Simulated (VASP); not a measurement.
# CF₄, NMR shieldings and orbital susceptibility: which settings are enough?

CF₄, molecule in box, 5 atoms in the cell. PBE, GIPAW shieldings; PAW potentials F, C (PBE set). VASP 6.6.1.

Wanted: isotropic shielding within 0.5 ppm; span within 1 ppm.

Isolated molecule: yes.

POSCAR:
```
CF4
1.0
   10.0100000000      0.0000000000      0.0000000000
    0.0000000000      9.9900000000      0.0000000000
    0.0000000000      0.0000000000      9.9600000000
F C
4 1
Direct
    0.3997202797      0.4816616677      0.5981777113
    0.6002797203      0.4289489520      0.5410090437
    0.4382917083      0.4004504515      0.4018222887
    0.5042857143      0.5995495485      0.4509688750
    0.4856443556      0.4776576567      0.4979969895
```

The series start from ENCUT (eV): 600; Vacuum around the molecule (Å): 8; EDIFF (eV): 1e-8; PREC: Accurate; Projectors: LREAL = F, NLSPLINE = T; LNMR_SYM_RED: yes; ALGO: Normal. Each series keeps the choices made before it, and each single choice may use up half of a tolerance.

## ENCUT (eV)

| ENCUT (eV) | Isotropic shielding, largest deviation (ppm) | Span, largest deviation (ppm) | Time (s) |
|---|---|---|---|
| 400 | 3.20 | 4.8 | 364 |
| 500 | 2.66 | 0.3 | 474 |
| 600 | 1.36 | 0.1 | 411 |
| 700 | 0.68 | 0.1 | 716 |
| 800 | 0.25 | 0.0 | 593 |
| 1000 (reference) | 0.00 | 0.0 | 841 |

Chosen: 800, the loosest value from which every tighter one stays within half of the tolerance.

## Vacuum around the molecule (Å)

| Vacuum around the molecule (Å) | Isotropic shielding, largest deviation (ppm) | Span, largest deviation (ppm) | Time (s) |
|---|---|---|---|
| 6 | 2.10 | 1.4 | 259 |
| 8 | 0.25 | 0.0 | 593 |
| 10 (reference) | 0.00 | 0.0 | 1075 |
| 12 | ran out of time | ran out of time | 2460 |

Chosen: 8, the loosest value from which every tighter one stays within half of the tolerance (runs without a result left aside).

A joint check of all choices isn't shown.

## The input

INCAR:
```
SYSTEM = CF4
  ALGO = Normal
  EDIFF = 1E-8
  ENCUT = 800
  GGA = PE
  ISMEAR = 0
  LASPH = .True.
  LCHARG = .False.
  LCHIMAG = .True.
  LNMR_SYM_RED = .True.
  LREAL = .False.
  LWAVE = .False.
  NELM = 120
  NLSPLINE = .True.
  PREC = Accurate
  SIGMA = 0.01
```

KPOINTS:
```
k-points
0
Gamma
  1 1 1
```

Commands:
```
cat potpaw_PBE.64/F/POTCAR potpaw_PBE.64/C/POTCAR > POTCAR
mpirun -np 4 vasp_std > vasp.out
```

The chosen input took VASP 6.6.1 593 s on 4 cores (AMD EPYC 7R43 (Zen 3)), a shared host.

## An input that fails: exact exchange with linear-response shieldings

VASP's message: LCHIMAG=.TRUE. is not yet implemented for hybrid functionals (LHFCALC=.TRUE.). Please set LHFCALC=.FALSE. to use LCHIMAG.

Changes against the starting input:
```
- NELM = 120
+ NELM = 60
+ LHFCALC = True
+ HFSCREEN = 0.2
(KPOINTS)
-k-points
+Automatic mesh
+  0 0 0
```
